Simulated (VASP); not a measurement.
Calculation: PBEsol GGA, VASP's PBE PAW potentials (set 64) (plane waves; VASP).

VASP input:

### INCAR
```
# general
SYSTEM    =  ZnSnO3
PREC      =  Accurate
ENCUT     =  520
LREAL     =  .False.   # projection in real space or not
LASPH     =  .True.   # aspherical one-centre terms

# electronic loop
EDIFF     =  1E-7
NELM      =  100
ALGO      =  Normal   # blocked Davidson
LMAXMIX   =  4   # l cut-off of mixed one-centre charges

# smearing
ISMEAR    =  0   # Gaussian
SIGMA     =  0.01   # width (eV)

# functional
GGA       =  PS   # PBEsol

# ions
ISIF      =  2   # forces and stress, cell fixed

# output
LWAVE     =  .False.
LCHARG    =  .False.

# other
LCALCPOL  =  .True.
DIPOL     =  0.123 0.137 0.151
```

File POSCAR:
```
ZnSnO3
1
    2.6451245510     1.5271634768     4.6746036982
   -2.6451245510     1.5271634768     4.6746036982
    0.0000000000    -3.0543269538     4.6746036982
Zn Sn O
2 2 6
Direct
  0.2549059358   0.2549059358   0.2549059358
  0.7549059358   0.7549059358   0.7549059358
  0.0000939172   0.0000939172   0.0000939172
  0.5000939172   0.5000939172   0.5000939172
  0.8941299658   0.2439807937   0.6054793875
  0.6054793875   0.8941299658   0.2439807937
  0.2439807937   0.6054793875   0.8941299658
  0.1054793875   0.7439807937   0.3941299658
  0.7439807937   0.3941299658   0.1054793875
  0.3941299658   0.1054793875   0.7439807937
```

KPOINTS:
```
Automatic mesh
0
Gamma
 6 6 6
```

POTCAR, in this order: Zn Sn_d O (PBE.64 set). Program: vasp_std.

What VASP printed:

**OUTCAR**
```
 ion  position               nearest neighbor table
   1  0.255  0.255  0.255-   6 1.88   7 1.88   5 1.88   3 3.25   3 3.25   3 3.25   4 3.29   4 3.29
                             4 3.29
   2  0.755  0.755  0.755-  10 1.88   8 1.88   9 1.88   4 3.25   4 3.25   4 3.25   3 3.29   3 3.29
                             3 3.29
   3  0.000  0.000  0.000-   9 2.06   8 2.06  10 2.06   7 2.07   5 2.07   6 2.07   1 3.25   1 3.25
                             1 3.25   2 3.29   2 3.29   2 3.29
   4  0.500  0.500  0.500-   5 2.06   7 2.06   6 2.06   8 2.07   9 2.07  10 2.07   2 3.25   2 3.25
                             2 3.25   1 3.29   1 3.29   1 3.29
   5  0.894  0.244  0.605-   1 1.88   4 2.06   3 2.07
   6  0.605  0.894  0.244-   1 1.88   4 2.06   3 2.07
   7  0.244  0.605  0.894-   1 1.88   4 2.06   3 2.07
   8  0.105  0.744  0.394-   2 1.88   3 2.06   4 2.07
   9  0.744  0.394  0.105-   2 1.88   3 2.06   4 2.07
  10  0.394  0.105  0.744-   2 1.88   3 2.06   4 2.07
  LATTYP: Found a trigonal (rhomboedric) cell.
 ALAT       =     5.5839799346
 COS(alpha) =     0.5512188690
 Subroutine PRICEL returns:
 Original cell was already a primitive cell.
 Subroutine GETGRP returns: Found  6 space group operations
The static configuration has the point symmetry C_3 .
 The point group associated with its full space group is C_3v.
The dynamic configuration has the point symmetry C_3 .
 Subroutine INISYM returns: Found  6 space group operations
 Subroutine IBZKPT returns following result:
 Found     32 irreducible k-points:

 Following reciprocal coordinates:
            Coordinates               Weight
  0.000000  0.000000  0.000000      1.000000
  0.166667  0.000000  0.000000      6.000000
  0.333333  0.000000  0.000000      6.000000
  0.500000  0.000000  0.000000      3.000000
  0.166667  0.166667  0.000000      6.000000
  0.333333  0.166667  0.000000     12.000000
  0.500000  0.166667  0.000000     12.000000
 -0.333333  0.166667 -0.000000     12.000000
 -0.166667  0.166667  0.000000      6.000000
  0.333333  0.333333  0.000000      6.000000
...
```

### OSZICAR
```
       N       E                     dE             d eps       ncg     rms          rms(c)
DAV:   1     0.119747864007E+04    0.11975E+04   -0.41851E+04  3524   0.262E+03
DAV:   2     0.173873667465E+03   -0.10236E+04   -0.98721E+03  3456   0.715E+02
DAV:   3    -0.490854562465E+02   -0.22296E+03   -0.21788E+03  3592   0.269E+02
DAV:   4    -0.665263471414E+02   -0.17441E+02   -0.17224E+02  4024   0.803E+01
DAV:   5    -0.670456043830E+02   -0.51926E+00   -0.51747E+00  3968   0.146E+01    0.211E+01
DAV:   6    -0.578758644157E+02    0.91697E+01   -0.27859E+01  5708   0.954E+01    0.107E+01
DAV:   7    -0.587426323174E+02   -0.86677E+00   -0.11463E+01  3580   0.174E+01    0.721E+00
DAV:   8    -0.587159399607E+02    0.26692E-01   -0.30503E+00  5024   0.137E+01    0.317E+00
DAV:   9    -0.585276228941E+02    0.18832E+00   -0.61611E-01  6084   0.117E+01    0.859E-01
DAV:  10    -0.585288360055E+02   -0.12131E-02   -0.16440E-01  4740   0.327E+00    0.231E-01
DAV:  11    -0.585292084839E+02   -0.37248E-03   -0.97007E-03  4628   0.163E+00    0.148E-01
DAV:  12    -0.585289367693E+02    0.27171E-03   -0.17035E-03  4460   0.378E-01    0.261E-02
DAV:  13    -0.585289569712E+02   -0.20202E-04   -0.19022E-04  4240   0.866E-02    0.166E-02
DAV:  14    -0.585289570513E+02   -0.80061E-07   -0.26148E-05  4340   0.859E-02    0.505E-03
DAV:  15    -0.585289586451E+02   -0.15938E-05   -0.63825E-06  5820   0.442E-02    0.847E-03
DAV:  16    -0.585289574122E+02    0.12329E-05   -0.31115E-06  5144   0.268E-02    0.165E-03
DAV:  17    -0.585289574827E+02   -0.70488E-07   -0.78153E-07  3756   0.523E-03
   1 F= -.58528957E+02 E0= -.58528957E+02  d E =-.516753E-13
```

**OUTCAR**
```
------------------------ aborting loop because EDIFF is reached ----------------------------------------
  FORCE on cell =-STRESS in cart. coord.  units (eV):
  Direction    XX          YY          ZZ          XY          YZ          ZX
  --------------------------------------------------------------------------------------
  Total        3.0334728      3.0334732      0.6667073      0.0000000     -0.0000000      0.0000000
  in kB       42.8966112     42.8966171      9.4279677      0.0000000     -0.0000000      0.0000000
  external PRESSURE =      31.7403986 kB  Pullay stress =       0.0000000 kB
  volume of cell :      113.30
      direct lattice vectors                 reciprocal lattice vectors
     2.645124551  1.527163477  4.674603698     0.189027016  0.109134791  0.071307293
    -2.645124551  1.527163477  4.674603698    -0.189027016  0.109134791  0.071307293
     0.000000000 -3.054326954  4.674603698     0.000000000 -0.218269582  0.071307293
 POSITION                                       TOTAL-FORCE (eV/Angst)
 -----------------------------------------------------------------------------------
      0.00000     -0.00000      3.57475        -0.000000     -0.000000      0.098970
      0.00000     -0.00000     10.58666        -0.000000     -0.000000      0.098970
      0.00000     -0.00000      0.00132        -0.000000      0.000000     -0.018161
      0.00000     -0.00000      7.01322        -0.000000      0.000000     -0.018161
      1.71973     -0.11125      8.15059        -0.184069     -0.389361     -0.026936
     -0.76352      1.54495      8.15059         0.429231      0.035272     -0.026936
     -0.95621     -1.43370      8.15059        -0.245162      0.354089     -0.026936
     -1.68892      0.09346      5.81329         0.245162      0.354089     -0.026936
      0.92540      1.41591      5.81329         0.184069     -0.389361     -0.026936
      0.76352     -1.50938      5.81329        -0.429231      0.035272     -0.026936
 -----------------------------------------------------------------------------------
    total drift:                                0.000000     -0.000000     -0.001717
  FREE ENERGIE OF THE ION-ELECTRON SYSTEM (eV)
  ---------------------------------------------------
  free  energy   TOTEN  =       -58.5289574827 eV

  energy  without entropy=      -58.5289574827  energy(sigma->0) =      -58.52895748

            Ionic dipole moment: p[ion]=(     3.25879     5.64440    13.84787 ) |e| Angst

 Total electronic dipole moment: p[elc]=(     0.00000     0.00000    13.98943 ) |e| Angst
```
(Selected blocks of OUTCAR.)

The structure comes from a computed database's ZnSnO3 entry (R3c); how it stands against other phases isn't given here. It was relaxed first.
